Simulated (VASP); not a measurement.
The cell holds one RbBr (rock salt) (100) slab, with vacuum along c, ions free to move until forces fall under 0.03 eV/Å, no reconstruction beyond this cell, dipole correction on. Ionisation potential and electron affinity count from the cell's own band edges, surface states included.

Consider the following.

```
RbBr
1.0
    4.96676     0.00000     0.00000
    0.00000     4.96676     0.00000
    0.00000     0.00000    36.36406
Br Rb
6 6
Direct
  0.00000   0.50000   0.25822
  0.00000   0.50000   0.45174
  0.50000   0.00000   0.35481
  0.00000   0.50000   0.64519
  0.50000   0.00000   0.54826
  0.50000   0.00000   0.74178
  0.50000   0.00000   0.25936
  0.00000   0.50000   0.35495
  0.50000   0.00000   0.45172
  0.00000   0.50000   0.54828
  0.50000   0.00000   0.64505
  0.00000   0.50000   0.74064
```

The numbers are results of PBE GGA, VASP's PBE PAW potentials (set 64) (plane waves; VASP), not measurements. Settings: 400 eV cut-off, 4×4×1 Γ-centred mesh, Gaussian smearing of 0.050 eV, potentials Br Rb_sv.

Slab and bulk use different k-meshes, so the surface energy is good to a few per cent at best.

```
Property                      Value
------------------------  ---------
surface energy            0.09 J/m²
ionisation potential        5.80 eV
electron affinity           1.68 eV
band gap (on the k-mesh)    4.13 eV
```

The cell is a thin slab with vacuum, built from RbBr (rock salt): (100) face.
